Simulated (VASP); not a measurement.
# Zn2SeS (P4/mmm) in VASP: notebook

Aim: see how the results for Zn2SeS move with the level of theory and the settings. Levels: PBE, r2SCAN. Tasks: single point.

Program: VASP 6.6.1. These are calculated values, not measurements. Logs are shortened: lines on timing, memory, paths and dates and some standing lists are left out, and cuts for length are marked.

## (1) The cell of the first run

Symmetry: P4/mmm, No. 123, tetragonal system. The conventional cell has a = 3.675 Å, b = 3.675 Å, c = 5.192 Å, α = 90.00°, β = 90.00°, γ = 90.00°. Within 3.4 Å of S (site symmetry 4/mmm) lie 6 Zn at 2.60 Å. Within 3.4 Å of Zn (site symmetry 4/mmm) lie 2 S at 2.60 Å and 4 Se at 2.60 Å. Zn (site symmetry 4/mmm) has 2 Se at 2.60 Å and 4 S at 2.60 Å within 3.4 Å. Within 3.4 Å of Se (site symmetry 4/mmm) lie 6 Zn at 2.60 Å.

## (2) Single point, PBE

File INCAR:

```
SYSTEM = Zn2SeS
ALGO = Normal
EDIFF = 1E-6
ENCUT = 500
GGA = PE
GGA_COMPAT = .FALSE.
ISIF = 2
ISMEAR = -1
LASPH = .TRUE.
LCHARG = .FALSE.
LREAL = .FALSE.
LWAVE = .FALSE.
NBANDS = 26
NELM = 120
PREC = Accurate
SIGMA = 0.02
```

File KPOINTS:

```
k-points
0
G
  6 6 4
  0 0 0
```

File POSCAR:

```
Zn2SeS
1.0
    3.6747678899      0.0000000000      0.0000000000
    0.0000000000      3.6747678899      0.0000000000
    0.0000000000      0.0000000000      5.1915503263
S Zn Se
1 2 1
Direct
    0.0000000000      0.0000000000      0.0000000000
    0.0000000000      0.0000000000      0.5000000000
    0.5000000000      0.5000000000      0.0000000000
    0.5000000000      0.5000000000      0.5000000000
```

Potentials or basis: VASP PAW PBE potentials, release 64 (S, Zn, Se).

Launch:

```console
$ cat potpaw_PBE.64/S/POTCAR potpaw_PBE.64/Zn/POTCAR potpaw_PBE.64/Se/POTCAR > POTCAR
$ mpirun -np 1 vasp_std > vasp.out
```

OUTCAR:

```text
SYSTEM = Zn2SeS
   EDIFF = 1E-6
   ENCUT = 500
   GGA = PE
   ISIF = 2
   ISMEAR = -1
   LASPH = .TRUE.
   LREAL = .FALSE.
   NELM = 120
   PREC = Accurate

 ion  position               nearest neighbor table
   1  0.000  0.000  0.000-   2 2.60   2 2.60   3 2.60   3 2.60   3 2.60   3 2.60
   2  0.000  0.000  0.500-   1 2.60   1 2.60   4 2.60   4 2.60   4 2.60   4 2.60
   3  0.500  0.500  0.000-   4 2.60   4 2.60   1 2.60   1 2.60   1 2.60   1 2.60
   4  0.500  0.500  0.500-   3 2.60   3 2.60   2 2.60   2 2.60   2 2.60   2 2.60

  LATTYP: Found a simple tetragonal cell.
 ALAT       =     3.6747678899
 C/A-ratio  =     1.4127559840

  Lattice vectors:

 A1 = (   3.6747678899,   0.0000000000,   0.0000000000)
 A2 = (   0.0000000000,   3.6747678899,   0.0000000000)
 A3 = (   0.0000000000,   0.0000000000,   5.1915503263)

Analysis of symmetry for initial positions (statically):
=====================================================================
 Subroutine PRICEL returns:
 Original cell was already a primitive cell.

 Routine SETGRP: Setting up the symmetry group for a
 simple tetragonal supercell.

 Subroutine GETGRP returns: Found 16 space group operations
 (whereof 16 operations were pure point group operations)
 out of a pool of 16 trial point group operations.

The static configuration has the point symmetry D_4h.

Analysis of symmetry for dynamics (positions and initial velocities):
=====================================================================
 Subroutine PRICEL returns:
 Original cell was already a primitive cell.

 Routine SETGRP: Setting up the symmetry group for a
 simple tetragonal supercell.

 Subroutine GETGRP returns: Found 16 space group operations
 (whereof 16 operations were pure point group operations)
 out of a pool of 16 trial point group operations.

The dynamic configuration has the point symmetry D_4h.

 Subroutine INISYM returns: Found 16 space group operations
 (whereof 16 operations are pure point group operations),
 and found     1 'primitive' translations

----------------------------------------------------------------------------------------

                                     Primitive cell

  volume of cell :      70.1063

  direct lattice vectors                    reciprocal lattice vectors
     3.674767890  0.000000000  0.000000000     0.272126031  0.000000000  0.000000000
     0.000000000  3.674767890  0.000000000     0.000000000  0.272126031  0.000000000
     0.000000000  0.000000000  5.191550326     0.000000000  0.000000000  0.192620689

  length of vectors
     3.674767890  3.674767890  5.191550326     0.272126031  0.272126031  0.192620689

  position of ions in fractional coordinates (direct lattice)
     0.000000000  0.000000000  0.000000000
     0.000000000  0.000000000  0.500000000
     0.500000000  0.500000000  0.000000000
     0.500000000  0.500000000  0.500000000

  ion indices of the primitive-cell ions
   primitive index   ion index
                 1           1
                 2           2
                 3           3
                 4           4

----------------------------------------------------------------------------------------

 KPOINTS: k-points

Automatic generation of k-mesh.
 Grid dimensions read from file:
 generate k-points for:    6    6    4

 Generating k-lattice:

  Cartesian coordinates                     Fractional coordinates (reciprocal lattice)
     0.045354338  0.000000000  0.000000000     0.166666667  0.000000000  0.000000000
     0.000000000  0.045354338  0.000000000     0.000000000  0.166666667  0.000000000
     0.000000000  0.000000000  0.048155172     0.000000000  0.000000000  0.250000000

  Length of vectors
     0.045354338  0.045354338  0.048155172

  Shift w.r.t. Gamma in fractional coordinates (k-lattice)
     0.000000000  0.000000000  0.000000000

 Subroutine IBZKPT returns following result:
 ===========================================

 Found     30 irreducible k-points:

 Following reciprocal coordinates:
            Coordinates               Weight
  0.000000  0.000000  0.000000      1.000000
  0.166667  0.000000  0.000000      4.000000
  0.333333  0.000000  0.000000      4.000000
  0.500000  0.000000  0.000000      2.000000
  0.166667  0.166667  0.000000      4.000000
  0.333333  0.166667  0.000000      8.000000
[... 16 lines left out ...]
  0.333333  0.000000  0.500000      4.000000
  0.500000  0.000000  0.500000      2.000000
 [... further k-points ...]
   k-points           NKPTS =     30   k-points in BZ     NKDIM =     30   number of bands    NBANDS=     26
   number of dos      NEDOS =    301   number of ions     NIONS =      4
   total plane-waves  NPLWV =  31360
   dimension x,y,z NGX =    28 NGY =   28 NGZ =   40
   dimension x,y,z NGXF=    56 NGYF=   56 NGZF=   80
   ions per type =               1   2   1
   NGX,Y,Z   is equivalent  to a cutoff of  12.67, 12.67, 12.81 a.u.
   NGXF,Y,Z  is equivalent  to a cutoff of  25.33, 25.33, 25.62 a.u.
 SYSTEM =  Zn2SeS
   PREC   = accura    normal or accurate (medium, high low for compatibility)
   ISTART =      0    job   : 0-new  1-cont  2-samecut
   ICHARG =      2    charge: 1-file 2-atom 10-const
   ISPIN  =      1    spin polarized calculation?
   LNONCOLLINEAR =      F non collinear calculations
   LSORBIT =      F    spin-orbit coupling
   LASPH  =      T    aspherical Exc in radial PAW
   ENCUT  =  500.0 eV  36.75 Ry    6.06 a.u.   6.70  6.70  9.47*2*pi/ulx,y,z
   NELM   =    120;   NELMIN=  2; NELMDL= -5     # of ELM steps
   EDIFF  = 0.1E-05   stopping-criterion for ELM
   LREAL  =      F    real-space projection
   EDIFFG = 0.1E-04   stopping-criterion for IOM
   NSW    =      0    number of steps for IOM
   IBRION =     -1    ionic relax: 0-MD 1-quasi-New 2-CG
   NFREE  =      0    steps in history (QN), initial steepest desc. (CG)
   ISIF   =      2    stress and relaxation
   ISYM   =      2    0-nonsym 1-usesym 2-fastsym
   POTIM  = 0.5000    time-step for ionic-motion
   TEBEG  =    0.0;   TEEND  =   0.0 temperature during run
   PSTRESS=    0.0 pullay stress
   NELECT =      36.0000    total number of electrons
   NUPDOWN=      -1.0000    fix difference up-down
   EMIN   =  10.00;   EMAX   =-10.00  energy-range for DOS
   EFERMI =   0.00;   METHOD = LEGACY
   ISMEAR =    -1;   SIGMA  =   0.02  broadening in eV -4-tet -1-fermi 0-gaus
   EFERMI_NEDOS =   21; number of points for ismear=-14 and -15
   IALGO  =     38    algorithm
   IMIX   =      4    mixing-type and parameters
     AMIX     =   0.40;   BMIX     =  1.00
     AMIX_MAG =   1.60;   BMIX_MAG =  1.00
  volume/ion in A,a.u.               =      17.53       118.28
  Fermi-wavevector in a.u.,A,eV,Ry     =   1.310962  2.477359 23.383256  1.718621
  Thomas-Fermi vector in A             =   2.441456
   LORBIT       =      0    0 simple, 1 ext, 2 COOP (PROOUT), +10 PAW based schemes
   GGA     = PE    functional components
   LHFCALC =     F    Hartree Fock is set to
   AEXX    =    0.0000 exact exchange contribution
   IVDW    =     0    specifies the selected vdW correction
   LEPSILON=     F    determine dielectric tensor
   LRPA    =     F    only Hartree local field effects (RPA)
 non-spin polarized calculation
  energy-cutoff  :      500.00
  volume of cell :       70.11
 maximum number of plane-waves:      1799
 NGX is ok and might be reduce to    28
   NGX = 13   NGY = 13   NGZ = 19

 number of electron      35.9999976 magnetization

 Free energy of the ion-electron system (eV)
  ---------------------------------------------------
  ext. energy  EPLUGINS =         0.00000000
  ---------------------------------------------------
  free energy    TOTEN  =       -11.53259678 eV

  energy without entropy =      -11.53150111  energy(sigma->0) =      -11.53204894

 E-fermi :   3.7329     XC(G=0): -10.7067

 val. band max:        3.7113635384   @ k =   0.3333   0.0000   0.0000
 cond. band min:       3.7752927014   @ k =   0.5000   0.0000   0.5000
 fundamental gap:      0.0639291630
 Fermi energy:         3.7328985032

 k-point     1 :       0.0000    0.0000    0.0000
  band No.  band energies     occupation
      1     -10.3287      2.00000
      2      -8.4342      2.00000
      3      -2.9964      2.00000
      4      -2.9016      2.00000
      5      -2.8291      2.00000
      6      -2.8291      2.00000
[... 18 lines left out ...]
     25      14.2815      0.00000
     26      14.3809      0.00000

 k-point     2 :       0.1667    0.0000    0.0000
  band No.  band energies     occupation
      1     -10.1265      2.00000
      2      -8.3818      2.00000
      3      -3.0048      2.00000
      4      -2.9810      2.00000
      5      -2.8605      2.00000
      6      -2.8510      2.00000
[... 18 lines left out ...]
     25      12.7583      0.00000
     26      13.6867      0.00000

 k-point     3 :       0.3333    0.0000    0.0000
  band No.  band energies     occupation
      1      -9.5934      2.00000
      2      -8.3739      2.00000
      3      -3.1866      2.00000
      4      -3.1277      2.00000
      5      -2.9507      2.00000
      6      -2.9298      2.00000
[... 18 lines left out ...]
     25      11.3711      0.00000
     26      12.9554      0.00000

 k-point     4 :       0.5000    0.0000    0.0000
  band No.  band energies     occupation
      1      -9.1346      2.00000
      2      -8.5522      2.00000
      3      -3.3722      2.00000
      4      -3.1952      2.00000
      5      -3.0891      2.00000
      6      -2.9624      2.00000
[... 18 lines left out ...]
     25      11.2731      0.00000
     26      11.9234      0.00000
[... 496 lines left out ...]
      1      -9.6008      2.00000
      2      -8.9611      2.00000
      3      -3.1560      2.00000
      4      -3.1245      2.00000
      5      -2.9971      2.00000
      6      -2.9952      2.00000
[... 18 lines left out ...]
     25      11.7479      0.00000
     26      11.9490      0.00000

 k-point    23 :       0.3333    0.0000    0.5000
  band No.  band energies     occupation
      1      -9.2141      2.00000
      2      -8.6031      2.00000
      3      -3.3193      2.00000
      4      -3.3040      2.00000
      5      -3.1575      2.00000
      6      -3.1237      2.00000
[... 18 lines left out ...]
     25      11.3899      0.00000
     26      11.5196      0.00000

 k-point    24 :       0.5000    0.0000    0.5000
  band No.  band energies     occupation
      1      -8.9807      2.00000
      2      -8.3886      2.00000
      3      -3.6499      2.00000
      4      -3.5360      2.00000
      5      -3.2272      2.00000
      6      -3.1424      2.00000
[... 18 lines left out ...]
     25      10.5702      0.00000
     26      10.6901      0.00000

 [... further k-points ...]

------------------------ aborting loop because EDIFF is reached ----------------------------------------

  FORCE on cell =-STRESS in cart. coord.  units (eV):
  Direction    XX          YY          ZZ          XY          YZ          ZX
  --------------------------------------------------------------------------------------
  -------------------------------------------------------------------------------------
  Total        1.0685750      1.0685750      1.0654575      0.0000000      0.0000000     -0.0000000
  in kB       24.4207329     24.4207329     24.3494876      0.0000000      0.0000000     -0.0000000
  external PRESSURE =      24.3969844 kB  Pullay stress =       0.0000000 kB

 VOLUME and BASIS-vectors are now :
 -----------------------------------------------------------------------------
  energy-cutoff  :      500.00
  volume of cell :       70.11
      direct lattice vectors                 reciprocal lattice vectors
     3.674767890  0.000000000  0.000000000     0.272126031  0.000000000  0.000000000
     0.000000000  3.674767890  0.000000000     0.000000000  0.272126031  0.000000000
     0.000000000  0.000000000  5.191550326     0.000000000  0.000000000  0.192620689

 POSITION                                       TOTAL-FORCE (eV/Angst)
 -----------------------------------------------------------------------------------
      0.00000      0.00000      0.00000         0.000000      0.000000      0.000000
      0.00000      0.00000      2.59578         0.000000      0.000000      0.000000
      1.83738      1.83738      0.00000         0.000000      0.000000      0.000000
      1.83738      1.83738      2.59578         0.000000      0.000000      0.000000
 -----------------------------------------------------------------------------------
    total drift:                                0.000000      0.000000      0.000000

  FREE ENERGIE OF THE ION-ELECTRON SYSTEM (eV)
  ---------------------------------------------------
  free  energy   TOTEN  =       -11.5325967814 eV

  energy  without entropy=      -11.5315011054  energy(sigma->0) =      -11.53204894
```

Wall time 66 s (1 thread of Intel Xeon (Emerald Rapids), shared host); peak memory 0.2 GiB.

Results:

```yaml
Free_energy: -11.5326 eV
Pressure: 2.4 GPa
Band_gap_on_the_k_mesh: zero (bands 18 and 19 overlap by 0.92 eV)
```

## (3) Single point, r2SCAN

POSCAR is that of step 2.

File INCAR.step1:

```
PREC = Accurate
ENCUT = 550
ISMEAR = -1
SIGMA = 0.02
LREAL = False
LASPH = True
NELM = 120
NBANDS = 26
GGA = PE
ALGO = Normal
EDIFF = 1E-5
LWAVE = True
LCHARG = False
GGA_COMPAT = False
```

File INCAR.step2:

```
PREC = Accurate
ENCUT = 550
EDIFF = 1E-6
ISMEAR = -1
SIGMA = 0.02
LREAL = False
LASPH = True
NELM = 120
ALGO = Normal
ISIF = 2
LWAVE = False
LCHARG = False
METAGGA = R2SCAN
LMIXTAU = True
NBANDS = 26
ISTART = 1
GGA_COMPAT = False
```

File KPOINTS:

```
Automatic mesh
0
Gamma
  6 6 4
```

Potentials or basis: VASP PAW PBE potentials, release 64 (S, Zn, Se).

Launch:

```console
$ cat potpaw_PBE.64/S/POTCAR potpaw_PBE.64/Zn/POTCAR potpaw_PBE.64/Se/POTCAR > POTCAR
$ cp INCAR.step1 INCAR
$ mpirun -np 1 vasp_std > vasp.out
$ cp INCAR.step2 INCAR
$ mpirun -np 1 vasp_std > vasp.out
```

Run time: 2.6 min. Hardware: 1 thread of Intel Xeon 8481C, shared host; peak memory 0.22 GiB.

It converged, with:

```yaml
Free_energy: -42.4182 eV
Pressure: 0.1 GPa
Band_gap_on_the_k_mesh: zero (bands 18 and 19 overlap by 0.48 eV)
```

Stress tensor (GPa, compression positive):
```
0.03 0.00 0.00
0.00 0.03 0.00
0.00 0.00 0.14
```

Levels at points of the mesh, in eV from the Fermi level:
```csv
k point,band 16,band 17,band 18,band 19,band 20,band 21
"(0.00, 0.00, 0.00)",-0.60,-0.59,-0.59,-0.30,2.03,5.57
"(0.50, 0.00, 0.00)",-2.97,-0.51,-0.16,4.21,4.39,6.59
"(0.50, 0.50, 0.00)",-2.62,-2.62,-2.62,-0.44,-0.15,5.58
"(0.00, 0.00, 0.50)",-1.71,-1.62,-1.62,2.85,3.10,6.70
"(0.50, 0.00, 0.50)",-0.26,-0.08,0.03,4.03,4.28,5.66
"(0.50, 0.50, 0.50)",-3.95,-3.75,-3.69,3.27,4.04,6.82
```

Caveat: semilocal functionals underestimate gaps, and a narrow one can read as zero; the PAW data sets were made with another functional, which shifts forces and pressure a little.

The gap in the log of VASP goes by the Fermi energy; the results here count the filled bands.